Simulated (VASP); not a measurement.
Band gaps of CsSnI3 (space group Pm-3m) from VASP (PAW), without and with spin-orbit coupling. Semilocal levels are at their own relaxed cell, hybrids and mBJ at PBE's; 0.00 means no gap at that level.  Unless said otherwise, spin-orbit coupling is left out, though it shifts the bands of the heavy elements here.

The cell of the SCAN run:

```
CELL_PARAMETERS angstrom
      6.22095     0.00000     0.00000
      0.00000     6.22095     0.00000
      0.00000     0.00000     6.22095
ATOMIC_POSITIONS crystal
  Cs 0.00000 0.00000 0.00000
  I  0.00000 0.50000 0.50000
  I  0.50000 0.00000 0.50000
  I  0.50000 0.50000 0.00000
  Sn 0.50000 0.50000 0.50000
```

| level | gap without SOC (eV) | gap with SOC (eV) | shift (eV) |
|---|---|---|---|
| SCAN | 0.43 | ? | ? |

Q: What belongs in the gaps?

A: 
- SCAN, gap with SOC (eV): 0.02
- SCAN, shift (eV): -0.41

Only levels that ran to the end are used. Left out are those held back, those with too coarse a band path, GW runs whose mesh misses a band edge, hybrids' fits of cells that aren't cubic and levels without matching references; a question may draw on a part of the rest.

The structure comes from a measured CsSnI3 entry (Pm-3m) of the Crystallography Open Database, whose conditions weren't checked. It was relaxed first. Symmetry was kept, so distortions that lower it aren't found.
